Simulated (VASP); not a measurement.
These are PBE GGA, VASP's PBE PAW potentials (set 64) (plane waves; VASP 6.6.1) values and carry that method's errors.

The input files of a VASP run:

File POSCAR:
```
Li3N
1
    1.8163155034    -3.1459510067     0.0000000000
    1.8163155034     3.1459510067    -0.0000000000
    0.0000000000     0.0000000000     3.8662002627
Li N
3 1
Direct
  0.3333330000   0.6666670000   1.0000000000
  0.6666670000   0.3333330000   0.0000000000
  0.0000000000   0.0000000000   0.5000000000
  0.0000000000   0.0000000000   0.0000000000
```

**KPOINTS**
```
kpoints
0
G
 6 6 6
```

### INCAR
```
SYSTEM=Li3N
PREC=Accurate; ENCUT=600; LREAL=.False.
LASPH=.True.
EDIFF=1E-7; NELM=100; ALGO=Normal
ISMEAR=0; SIGMA=0.05
GGA=PE
IBRION=2; NSW=40; ISIF=3
EDIFFG=-0.01; PSTRESS=150
LWAVE=.False.; LCHARG=.False.
```

POTCAR, in this order: Li_sv N (PBE.64 set). Program: vasp_std.

Energy and stress use the plane-wave basis of the starting cell.

What does the run give for the energy per atom (σ→0), volume per atom, band gap (on the k-mesh)?

```yaml
energy per atom (σ→0): -3.829 eV/atom
band gap (on the k-mesh): 1.06 eV
volume_per_atom: 9.08 Å³/atom
```

**OSZICAR**
```
...
   4 F= -.11915525E+02 E0= -.11915525E+02  d E =-.423270E+00
       N       E                     dE             d eps       ncg     rms          rms(c)
DAV:   1    -0.153171303070E+02   -0.15429E-04   -0.61564E-03   628   0.929E-01    0.569E-02
DAV:   2    -0.153170964945E+02    0.33813E-04   -0.81197E-05   791   0.105E-01    0.334E-02
DAV:   3    -0.153170808615E+02    0.15633E-04   -0.41814E-05   816   0.477E-02    0.528E-03
DAV:   4    -0.153170810697E+02   -0.20818E-06   -0.37060E-06   869   0.185E-02    0.278E-03
DAV:   5    -0.153170810938E+02   -0.24069E-07   -0.20500E-07   675   0.431E-03
   5 F= -.11915593E+02 E0= -.11915593E+02  d E =-.687419E-04
```

The compound is Li3N in the alpha structure. This run relaxes it under an external pressure of 15 GPa, where alpha is no longer the stable phase (Li3N turns into the beta phase at much lower pressure). F and E0 in OSZICAR's summary lines include the pressure–volume term, so they are enthalpies; the energy per atom leaves it out and follows from the last DAV line. Symmetry was kept, so distortions that lower it aren't found.
